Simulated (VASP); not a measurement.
Band gaps of GaN (space group F-43m) from VASP (PAW), without and with spin-orbit coupling. Semilocal levels are at their own relaxed cell, hybrids and mBJ at PBE's; 0.00 means no gap at that level.

The cell of the PBEsol run:

```xyz
2
Lattice="0.0000 2.2480 2.2480 2.2480 0.0000 2.2480 2.2480 2.2480 0.0000" Properties=species:S:1:pos:R:3 pbc="T T T"
Ga     0.0000     0.0000     0.0000
N      3.3720     3.3720     3.3720
```

```json
[
 {"level": "PBEsol", "gap without SOC (eV)": "1.73", "gap with SOC (eV)": "?", "shift (eV)": "?"},
 {"level": "r2SCAN", "gap without SOC (eV)": "2.12", "gap with SOC (eV)": "?", "shift (eV)": "?"}
]
```

### Question
Fill in the missing entries.

### Answer

- r2SCAN, gap with SOC (eV): 2.12
- r2SCAN, shift (eV): -0.00 (a fall too small to show at two decimals)
- PBEsol, gap with SOC (eV): 1.72
- PBEsol, shift (eV): -0.01

Only levels that ran to the end are used. Left out are those held back, those with too coarse a band path, GW runs whose mesh misses a band edge, hybrids' fits of cells that aren't cubic and levels without matching references; a question may draw on a part of the rest.

The structure comes from a computed database's GaN entry (F-43m); how it stands against other phases isn't given here.
